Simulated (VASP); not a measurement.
# A slab model of KNbO3 (001), KO below and NbO2 above, 3 units, part 2 of 5

Wanted: how KNbO3 (001), KO below and NbO2 above, 3 units relaxes, and what it costs to take an electron out.

VASP 6.6.1; PBE; plane waves and PAW (K_pv, O, Nb_pv).

So far. Step 2 (Surface relaxation): The run used up its steps with a largest force of 0.11 eV/Å at its last finished step, so it is continued.

### Step 3. Going on with the relaxation

The relaxation goes on from its last finished geometry.

Contents of INCAR:

```
SYSTEM = KNbO3
PREC = Normal
ENCUT = 400
EDIFF = 1E-05
NELM = 120
ISMEAR = -1
SIGMA = 0.03
LREAL = Auto
ALGO = Fast
GGA = PE
NBANDS = 69
LASPH = .TRUE.
LORBIT = 11
LWAVE = .FALSE.
LCHARG = .FALSE.
KPAR = 4
IBRION = 2
NSW = 40
ISIF = 2
EDIFFG = -0.03
POTIM = 0.25
MAXMIX = 40
IDIPOL = 3
LDIPOL = .TRUE.
DIPOL = 0.5 0.5 0.507
```

Contents of POSCAR:

```
KNbO3
1.0
    4.0200000000      0.0000000000      0.0000000000
    0.0000000000      4.0200000000      0.0000000000
    0.0000000000      0.0000000000     28.0500000000
K O Nb
3 9 3
Direct
    0.0000000000      0.0000000000      0.3086246662
    0.0000000000      0.0000000000      0.4595350274
    0.0000000000      0.0000000000      0.6117368913
    0.5000000000      0.5000000000      0.3144216921
    0.0000000000      0.5000000000      0.3876958974
    0.5000000000      0.0000000000      0.3876958974
    0.5000000000      0.5000000000      0.4655247834
    0.0000000000      0.5000000000      0.5393167487
    0.5000000000      0.0000000000      0.5393167487
    0.5000000000      0.5000000000      0.6163814732
    0.0000000000      0.5000000000      0.6916935825
    0.5000000000      0.0000000000      0.6916935825
    0.5000000000      0.5000000000      0.3803129218
    0.5000000000      0.5000000000      0.5316102682
    0.5000000000      0.5000000000      0.6819264502
```

Contents of KPOINTS:

```
Automatic mesh
0
Gamma
8 8 1
0 0 0
```

PAW data sets: K_pv, O and Nb_pv (PBE family, release 64).

Command:

```bash
mpirun -np 4 vasp_std
```

Output:

```text
[... set-up lines as in an earlier step ...]
 entering main loop
       N       E                     dE             d eps       ncg     rms          rms(c)
DAV:   1     0.115360450738E+04    0.11536E+04   -0.44536E+04  2206   0.115E+03
DAV:   2     0.457836321655E+02   -0.11078E+04   -0.10709E+04  2757   0.485E+02
DAV:   3    -0.136900716455E+03   -0.18268E+03   -0.18081E+03  3188   0.169E+02
DAV:   4    -0.142608027199E+03   -0.57073E+01   -0.56862E+01  3260   0.372E+01
DAV:   5    -0.142689385158E+03   -0.81358E-01   -0.81272E-01  3276   0.536E+00    0.689E+01
RMM:   6    -0.115266762246E+03    0.27423E+02   -0.12929E+02  2815   0.394E+01    0.175E+01
RMM:   7    -0.114176933510E+03    0.10898E+01   -0.10153E+01  2572   0.143E+01    0.197E+01
RMM:   8    -0.113744680511E+03    0.43225E+00   -0.40833E+00  2613   0.824E+00    0.284E+00
RMM:   9    -0.113673883355E+03    0.70797E-01   -0.80019E-01  2835   0.327E+00    0.135E+00
RMM:  10    -0.113663173800E+03    0.10710E-01   -0.14535E-01  2788   0.160E+00    0.141E+00
RMM:  11    -0.113651106212E+03    0.12068E-01   -0.56125E-02  2769   0.102E+00    0.129E+00
RMM:  12    -0.113645891985E+03    0.52142E-02   -0.24753E-02  2874   0.591E-01    0.201E-01
RMM:  13    -0.113644700937E+03    0.11910E-02   -0.84499E-03  2829   0.282E-01    0.156E-01
RMM:  14    -0.113643288548E+03    0.14124E-02   -0.56766E-03  2700   0.221E-01    0.170E-01
RMM:  15    -0.113643866503E+03   -0.57796E-03   -0.20727E-03  2681   0.140E-01    0.105E-01
RMM:  16    -0.113644651259E+03   -0.78476E-03   -0.81938E-04  2549   0.919E-02    0.412E-02
RMM:  17    -0.113644974813E+03   -0.32355E-03   -0.64593E-04  2114   0.582E-02    0.426E-02
RMM:  18    -0.113645535772E+03   -0.56096E-03   -0.30212E-04  2325   0.703E-02    0.452E-02
RMM:  19    -0.113645796876E+03   -0.26110E-03   -0.14389E-04  1996   0.348E-02    0.338E-02
RMM:  20    -0.113645898006E+03   -0.10113E-03   -0.36981E-05  1579   0.347E-02    0.182E-02
RMM:  21    -0.113646156420E+03   -0.25841E-03   -0.53697E-05  1611   0.243E-02    0.179E-02
RMM:  22    -0.113646229475E+03   -0.73055E-04   -0.18997E-05  1344   0.246E-02    0.109E-02
RMM:  23    -0.113646291243E+03   -0.61768E-04   -0.11768E-05  1294   0.169E-02    0.131E-02
RMM:  24    -0.113646350947E+03   -0.59705E-04   -0.11260E-05  1266   0.136E-02    0.546E-03
RMM:  25    -0.113646360599E+03   -0.96514E-05   -0.45948E-06  1210   0.136E-02
   1 F= -.11364636E+03 E0= -.11364636E+03  d E =-.113646E+03
 curvature:   0.00 expect dE= 0.000E+00 dE for cont linesearch  0.000E+00
 trial: gam= 0.00000 g(F)=  0.552E-03 g(S)=  0.000E+00 ort = 0.000E+00 (trialstep = 0.100E+01)
 search vector abs. value=  0.552E-03
 bond charge predicted
       N       E                     dE             d eps       ncg     rms          rms(c)
DAV:   1    -0.113646251655E+03    0.99292E-04   -0.48916E-02  2371   0.126E+00    0.840E-02
RMM:   2    -0.113646593331E+03   -0.34168E-03   -0.47313E-03  2883   0.316E-01    0.787E-02
RMM:   3    -0.113646596993E+03   -0.36624E-05   -0.76755E-04  2391   0.104E-01    0.613E-02
RMM:   4    -0.113646488828E+03    0.10817E-03   -0.21548E-04  2310   0.708E-02    0.607E-02
RMM:   5    -0.113646496558E+03   -0.77298E-05   -0.57075E-05  1703   0.394E-02
   2 F= -.11364650E+03 E0= -.11364650E+03  d E =-.135959E-03
[... from here on, the cycles between the ionic steps are left out ...]
   3 F= -.11364662E+03 E0= -.11364662E+03  d E =-.256217E-03
   4 F= -.11364663E+03 E0= -.11364663E+03  d E =-.270379E-03
   5 F= -.11364687E+03 E0= -.11364687E+03  d E =-.243955E-03
   6 F= -.11364734E+03 E0= -.11364734E+03  d E =-.709993E-03
   7 F= -.11364737E+03 E0= -.11364737E+03  d E =-.743668E-03
   8 F= -.11364762E+03 E0= -.11364762E+03  d E =-.249110E-03
   9 F= -.11364781E+03 E0= -.11364781E+03  d E =-.437384E-03
  10 F= -.11364790E+03 E0= -.11364790E+03  d E =-.896579E-04
  11 F= -.11364812E+03 E0= -.11364812E+03  d E =-.305134E-03
  12 F= -.11364847E+03 E0= -.11364847E+03  d E =-.656702E-03
  13 F= -.11364872E+03 E0= -.11364872E+03  d E =-.911931E-03
  14 F= -.11364890E+03 E0= -.11364890E+03  d E =-.176363E-03
  15 F= -.11364903E+03 E0= -.11364903E+03  d E =-.304663E-03
  16 F= -.11364903E+03 E0= -.11364903E+03  d E =-.303608E-03
  17 F= -.11364909E+03 E0= -.11364908E+03  d E =-.574381E-04
  18 F= -.11364907E+03 E0= -.11364907E+03  d E =-.471796E-04
  19 F= -.11364917E+03 E0= -.11364917E+03  d E =-.918281E-04
  20 F= -.11364922E+03 E0= -.11364922E+03  d E =-.148523E-03
  21 F= -.11364925E+03 E0= -.11364925E+03  d E =-.174930E-03
  22 F= -.11364926E+03 E0= -.11364926E+03  d E =-.185691E-03
  23 F= -.11364927E+03 E0= -.11364927E+03  d E =-.193876E-03
  24 F= -.11364934E+03 E0= -.11364934E+03  d E =-.755825E-04
  25 F= -.11364940E+03 E0= -.11364940E+03  d E =-.130974E-03
  26 F= -.11364934E+03 E0= -.11364934E+03  d E =-.692095E-04
  27 F= -.11364934E+03 E0= -.11364934E+03  d E =-.724142E-04
  28 F= -.11364942E+03 E0= -.11364942E+03  d E =-.146524E-03
  29 F= -.11364941E+03 E0= -.11364941E+03  d E =-.146348E-03
 curvature:  -0.13 expect dE=-0.149E-04 dE for cont linesearch -0.975E-08
 trial: gam= 0.22004 g(F)=  0.113E-03 g(S)=  0.000E+00 ort = 0.801E-05 (trialstep = 0.444E+00)
 search vector abs. value=  0.159E-03
 bond charge predicted
       N       E                     dE             d eps       ncg     rms          rms(c)
DAV:   1    -0.113649448542E+03   -0.37917E-04   -0.27532E-03  2353   0.264E-01    0.164E-02
RMM:   2    -0.113649469355E+03   -0.20814E-04   -0.14003E-04  2246   0.630E-02    0.196E-02
RMM:   3    -0.113649469090E+03    0.26536E-06   -0.18397E-05  1351   0.270E-02
  30 F= -.11364947E+03 E0= -.11364947E+03  d E =-.541160E-04
 trial-energy change:   -0.000054  1 .order   -0.000038   -0.000051   -0.000024
 step:   0.8495(harm=  0.8495)  dis= 0.00087  next Energy=  -113.649464 (dE=-0.488E-04)
 reached required accuracy - stopping structural energy minimisation
```

It took 4.3 min on 4 MPI ranks of Intel Xeon 6975P-C (Granite Rapids), shared host; peak memory 1.6 GiB.

OUTCAR, selected parts (step 3):

```text
The static configuration has the point symmetry C_4v.

 Found     15 irreducible k-points:

   NELECT =     108.0000    total number of electrons

 dipolmoment           0.000000      0.000000      0.260852 electrons x Angstroem

 E-fermi :  -1.5653

 k-point     1 :       0.0000    0.0000    0.0000
  band No.  band energies     occupation
    ...
     50      -3.3726      2.00000
     51      -3.3726      2.00000
     52      -3.3666      2.00000
     53      -2.7679      2.00000
     54      -2.7679      2.00000
     55      -1.2254      0.00002
     56      -1.0719      0.00000
     57      -0.6188      0.00000
     58       0.1208      0.00000
     59       0.1208      0.00000
    ...

 k-point     2 :       0.1250    0.0000    0.0000
  band No.  band energies     occupation
    ...
     50      -3.6372      2.00000
     51      -3.5857      2.00000
     52      -3.2897      2.00000
     53      -3.0845      2.00000
     54      -2.9302      2.00000
     55      -0.7818      0.00000
     56      -0.6262      0.00000
     57      -0.1645      0.00000
     58       0.0865      0.00000
     59       0.1352      0.00000
    ...

  Total       -7.7226912     -7.7226912     -5.2810311      0.0000000     -0.0000000      0.0000000
  in kB      -27.2957028    -27.2957028    -18.6657024      0.0000000     -0.0000000      0.0000000
  external PRESSURE =     -24.4190360 kB  Pullay stress =       0.0000000 kB

 POSITION                                       TOTAL-FORCE (eV/Angst)
 -----------------------------------------------------------------------------------
      0.00000      0.00000      8.63360        -0.000000     -0.000000     -0.005140
      0.00000      0.00000     12.87973         0.000000      0.000000      0.000483
      0.00000      0.00000     17.16827        -0.000000      0.000000      0.016089
      2.01000      2.01000      8.80103         0.000000      0.000000     -0.022259
      0.00000      2.01000     10.85510        -0.000000      0.000000      0.005678
      2.01000      0.00000     10.85510        -0.000000     -0.000000      0.005678
      2.01000      2.01000     13.06180        -0.000000     -0.000000     -0.010888
      0.00000      2.01000     15.13392        -0.000000     -0.000000     -0.000892
      2.01000      0.00000     15.13392        -0.000000      0.000000     -0.000892
      2.01000      2.01000     17.30499         0.000000      0.000000      0.010214
      0.00000      2.01000     19.42329        -0.000000      0.000000      0.010320
      2.01000      0.00000     19.42329         0.000000     -0.000000      0.010320
      2.01000      2.01000     10.65027         0.000000      0.000000     -0.007345
      2.01000      2.01000     14.91914        -0.000000      0.000000     -0.003553
      2.01000      2.01000     19.14655         0.000000      0.000000     -0.007814
 -----------------------------------------------------------------------------------
    total drift:                               -0.000000      0.000000      0.022620

  FREE ENERGIE OF THE ION-ELECTRON SYSTEM (eV)
  ---------------------------------------------------
  free  energy   TOTEN  =      -113.6494690900 eV

  energy  without entropy=     -113.6494688067  energy(sigma->0) =     -113.64946895

 reached required accuracy - stopping structural energy minimisation

 vacuum level on the upper side and lower side of the slab         3.473         0.557

 total charge
# of ion       s       p       d       tot
------------------------------------------
    1        0.066   6.091   0.088   6.245
    2        0.081   6.149   0.111   6.341
    3        0.081   6.151   0.112   6.344
    4        1.601   3.427   0.000   5.028
    5        1.591   3.487   0.000   5.078
    6        1.591   3.487   0.000   5.078
    7        1.598   3.459   0.000   5.057
    8        1.591   3.483   0.000   5.074
    9        1.591   3.483   0.000   5.074
   10        1.598   3.463   0.000   5.061
   11        1.591   3.450   0.000   5.041
   12        1.591   3.450   0.000   5.041
   13        0.425   6.576   2.812   9.814
   14        0.419   6.571   2.785   9.775
   15        0.414   6.526   2.822   9.761
--------------------------------------------------
tot         15.828  69.254   8.729  93.811

[... 7 parts as in an earlier step ...]

[... 6 further parts left out ...]
```

CONTCAR:

```
KNbO3
   1.00000000000000
     4.0199999999999996    0.0000000000000000    0.0000000000000000
     0.0000000000000000    4.0199999999999996    0.0000000000000000
     0.0000000000000000    0.0000000000000000   28.0500000000000007
  K               O               Nb
     3     9     3
Direct
     0.0000000000000000    0.0000000000000000    0.3077933778794356
     0.0000000000000000    0.0000000000000000    0.4591704643305221
     0.0000000000000000    0.0000000000000000    0.6120594733650427
     0.5000000000000000    0.5000000000000000    0.3137621758138317
     0.0000000000000000    0.5000000000000000    0.3869910782661906
     0.5000000000000000    0.0000000000000000    0.3869910782661906
     0.5000000000000000    0.5000000000000000    0.4656613162703106
     0.0000000000000000    0.5000000000000000    0.5395336743348321
     0.5000000000000000    0.0000000000000000    0.5395336743348321
     0.5000000000000000    0.5000000000000000    0.6169336496037162
     0.0000000000000000    0.5000000000000000    0.6924523958562330
     0.5000000000000000    0.0000000000000000    0.6924523958562330
     0.5000000000000000    0.5000000000000000    0.3796886015712763
     0.5000000000000000    0.5000000000000000    0.5318768215108742
     0.5000000000000000    0.5000000000000000    0.6825864537404809
```

The gap is read on the k-mesh alone, so it is an upper bound where the band edges lie off the mesh. The run keeps the 8 symmetry operations of its start, so it cannot find a distortion of lower symmetry.

Relaxation path (22 of 30):

| step | energy less that of the first step (eV) | largest force (eV/Å) |
| --- | --- | --- |
| 1 | 0.0000 | 0.1036 |
| 2 | -0.0001 | 0.0675 |
| 4 | -0.0003 | 0.0583 |
| 5 | -0.0005 | 0.0419 |
| 7 | -0.0010 | 0.0675 |
| 8 | -0.0013 | 0.0573 |
| 9 | -0.0015 | 0.1624 |
| 11 | -0.0018 | 0.1367 |
| 12 | -0.0021 | 0.1291 |
| 13 | -0.0024 | 0.1171 |
| 15 | -0.0027 | 0.0712 |
| 16 | -0.0027 | 0.0632 |
| 18 | -0.0027 | 0.0655 |
| 19 | -0.0028 | 0.0639 |
| 20 | -0.0029 | 0.0481 |
| 22 | -0.0029 | 0.0589 |
| 23 | -0.0029 | 0.0734 |
| 24 | -0.0030 | 0.0422 |
| 26 | -0.0030 | 0.0336 |
| 27 | -0.0030 | 0.0452 |
| 29 | -0.0031 | 0.0337 |
| 30 | -0.0031 | 0.0223 |

The atoms that moved most (Å):

| atom | dx | dy | dz | length |
| --- | --- | --- | --- | --- |
| K1 | 0.000 | 0.000 | -0.023 | 0.023 |
| O12 | 0.000 | 0.000 | 0.021 | 0.021 |
| O11 | 0.000 | 0.000 | 0.021 | 0.021 |
| O5 | 0.000 | 0.000 | -0.020 | 0.020 |
| O6 | 0.000 | 0.000 | -0.020 | 0.020 |
| Nb15 | 0.000 | 0.000 | 0.019 | 0.019 |
| O4 | 0.000 | 0.000 | -0.018 | 0.018 |
| Nb13 | 0.000 | 0.000 | -0.018 | 0.018 |

Final coordinates:

```cif
data_structure
_symmetry_space_group_name_H-M 'P 1'
_symmetry_Int_Tables_number 1
_cell_length_a 4.0200
_cell_length_b 4.0200
_cell_length_c 28.0500
_cell_angle_alpha 90.000
_cell_angle_beta 90.000
_cell_angle_gamma 90.000
_cell_volume 453.30
loop_
_atom_site_label
_atom_site_type_symbol
_atom_site_fract_x
_atom_site_fract_y
_atom_site_fract_z
_atom_site_occupancy
K1 K 0.00000 0.00000 0.30779 1
K2 K 0.00000 0.00000 0.45917 1
K3 K 0.00000 0.00000 0.61206 1
O4 O 0.50000 0.50000 0.31376 1
O5 O 0.00000 0.50000 0.38699 1
O6 O 0.50000 0.00000 0.38699 1
O7 O 0.50000 0.50000 0.46566 1
O8 O 0.00000 0.50000 0.53953 1
O9 O 0.50000 0.00000 0.53953 1
O10 O 0.50000 0.50000 0.61693 1
O11 O 0.00000 0.50000 0.69245 1
O12 O 0.50000 0.00000 0.69245 1
Nb13 Nb 0.50000 0.50000 0.37969 1
Nb14 Nb 0.50000 0.50000 0.53188 1
Nb15 Nb 0.50000 0.50000 0.68259 1
```

Numbers from this step:

```
electronic cycles              : 140
electrons                      : 108
free energy (TOTEN)            : -113.6495 eV
Fermi energy                   : -1.565 eV
metallic                       : no
dipole moment                  : 0, 0, 0.2609 e·Å
gap on the k-mesh              : 0.6820 eV
least direct gap on the k-mesh : 1.542 eV
```

The run ended after 30 ionic steps, 0.003 eV below its first step, once the forces on the free atoms met EDIFFG = -0.03.

VASP counts the dipole in electrons times Å, so a positive number points the physical dipole along −c.

(Continued in part 3 of 5.)

[Lines on the potential files, build, host, timing and source positions are cut from VASP's logs without a mark.]

[Logs are printed without paths, hosts, clocks, repeated set-up lines and the standing remarks that a program may print on its own settings, such as how far it seeks lower states.]

[Hosts, paths, dates, database ids (printed as entryN), source tags and the programs' standing remarks are cut or masked in the printed files.]

[Runs that stopped without an error message from VASP are left out.]

[In band tables of VASP the shares of atoms and orbitals are scaled to a sum of 1 inside the atoms' spheres.]
